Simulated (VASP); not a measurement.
Level of theory: PBEsol GGA, VASP's PBE PAW potentials (set 64) (plane waves; VASP).

VASP input:

File POSCAR:
```
TmTe
2.9963260
  0.0000000000   1.0000001542   1.0000001542
  1.0000001542   0.0000000000   1.0000001542
  1.0000001542   1.0000001542   0.0000000000
Tm Te
1 1
direct
  0.5000000000   0.5000000000   0.5000000000
  0.0000000000   0.0000000000   0.0000000000
```

File KPOINTS:
```
Automatic mesh
0
Gamma
10 10 10
0 0 0
```

### INCAR
```
# general
SYSTEM =TmTe
PREC   =Accurate
ENCUT  =480
LREAL  =.FALSE.
LASPH  =.TRUE.

# electronic loop
EDIFF  =1E-7
NELM   =100
ALGO   =Normal
LMAXMIX=6

# smearing
ISMEAR =1
SIGMA  =0.1

# functional
GGA    =PS

# ions
ISIF   =2

# output
LWAVE  =.FALSE.
LCHARG =.FALSE.
```

POTCAR, in this order: Tm_3 Te (PBE.64 set). Program: vasp_std.

The resulting files:

### OUTCAR
```
 ion  position               nearest neighbor table
   1  0.500  0.500  0.500-   2 3.00   2 3.00   2 3.00   2 3.00   2 3.00   2 3.00
   2  0.000  0.000  0.000-   1 3.00   1 3.00   1 3.00   1 3.00   1 3.00   1 3.00
  LATTYP: Found a face centered cubic cell.
 ALAT       =     5.9926529238
 Subroutine PRICEL returns:
 Original cell was already a primitive cell.
 Subroutine GETGRP returns: Found 48 space group operations
The static configuration has the point symmetry O_h .
The dynamic configuration has the point symmetry O_h .
 Subroutine INISYM returns: Found 48 space group operations
 Subroutine IBZKPT returns following result:
 Found     47 irreducible k-points:

 Following reciprocal coordinates:
            Coordinates               Weight
  0.000000  0.000000  0.000000      1.000000
  0.100000  0.000000  0.000000      8.000000
  0.200000  0.000000  0.000000      8.000000
  0.300000  0.000000  0.000000      8.000000
  0.400000  0.000000  0.000000      8.000000
  0.500000  0.000000  0.000000      4.000000
  0.100000  0.100000  0.000000      6.000000
  0.200000  0.100000  0.000000     24.000000
  0.300000  0.100000  0.000000     24.000000
  0.400000  0.100000  0.000000     24.000000
  0.500000  0.100000  0.000000     24.000000
 -0.400000  0.100000  0.000000     24.000000
 -0.300000  0.100000  0.000000     24.000000
 -0.200000  0.100000  0.000000     24.000000
 -0.100000  0.100000  0.000000     12.000000
  0.200000  0.200000  0.000000      6.000000
  0.300000  0.200000  0.000000     24.000000
  0.400000  0.200000  0.000000     24.000000
  0.500000  0.200000  0.000000     24.000000
 -0.400000  0.200000  0.000000     24.000000
 -0.300000  0.200000  0.000000     24.000000
 -0.200000  0.200000  0.000000     12.000000
  0.300000  0.300000  0.000000      6.000000
  0.400000  0.300000  0.000000     24.000000
...
```

OSZICAR:
```
       N       E                     dE             d eps       ncg     rms          rms(c)
DAV:   1     0.528753343771E+02    0.52875E+02   -0.60325E+03  1042   0.109E+03
DAV:   2    -0.605691879599E+01   -0.58932E+02   -0.55280E+02  1319   0.282E+02
DAV:   3    -0.107166297498E+02   -0.46597E+01   -0.41549E+01  1655   0.484E+01
DAV:   4    -0.108818267000E+02   -0.16520E+00   -0.16122E+00  1555   0.726E+00
DAV:   5    -0.108854169447E+02   -0.35902E-02   -0.35791E-02  1481   0.102E+00    0.187E+01
DAV:   6    -0.108645845163E+02    0.20832E-01   -0.90846E-02  1682   0.269E+00    0.115E+01
DAV:   7    -0.108792994282E+02   -0.14715E-01   -0.62699E-02  1673   0.259E+00    0.375E-01
DAV:   8    -0.108764854151E+02    0.28140E-02   -0.14784E-02  1660   0.990E-01    0.799E-02
DAV:   9    -0.108764921810E+02   -0.67659E-05   -0.36511E-04  1271   0.160E-01    0.523E-02
DAV:  10    -0.108764907062E+02    0.14747E-05   -0.26745E-05  1642   0.474E-02    0.224E-02
DAV:  11    -0.108764900732E+02    0.63303E-06   -0.47932E-06  1691   0.173E-02    0.135E-02
DAV:  12    -0.108764896331E+02    0.44011E-06   -0.60443E-07  1673   0.728E-03    0.155E-03
DAV:  13    -0.108764896100E+02    0.23053E-07   -0.19095E-08   795   0.129E-03
   1 F= -.10876490E+02 E0= -.10876517E+02  d E =0.808262E-04
```

**OUTCAR**
```
------------------------ aborting loop because EDIFF is reached ----------------------------------------
  FORCE on cell =-STRESS in cart. coord.  units (eV):
  Direction    XX          YY          ZZ          XY          YZ          ZX
  --------------------------------------------------------------------------------------
  Total       -0.0046114     -0.0046114     -0.0046114      0.0000000     -0.0000000     -0.0000000
  in kB       -0.1373239     -0.1373239     -0.1373239      0.0000000     -0.0000000     -0.0000000
  external PRESSURE =      -0.1373239 kB  Pullay stress =       0.0000000 kB
  volume of cell :       53.80
      direct lattice vectors                 reciprocal lattice vectors
     0.000000000  2.996326462  2.996326462    -0.166871002  0.166871002  0.166871002
     2.996326462  0.000000000  2.996326462     0.166871002 -0.166871002  0.166871002
     2.996326462  2.996326462  0.000000000     0.166871002  0.166871002 -0.166871002
  FREE ENERGIE OF THE ION-ELECTRON SYSTEM (eV)
  ---------------------------------------------------
  free  energy   TOTEN  =       -10.8764896100 eV

  energy  without entropy=      -10.8765704363  energy(sigma->0) =      -10.87651655
```
(Selected blocks of OUTCAR.)

The 4f electrons are frozen in the core of the lanthanide potential, so 4f levels, which can set the real gap, and their magnetism are missing.

The structure comes from a computed database's TmTe entry (Fm-3m); how it stands against other phases isn't given here. It was relaxed first. The electron count is odd and the run is not spin-polarised, which forces a metal.
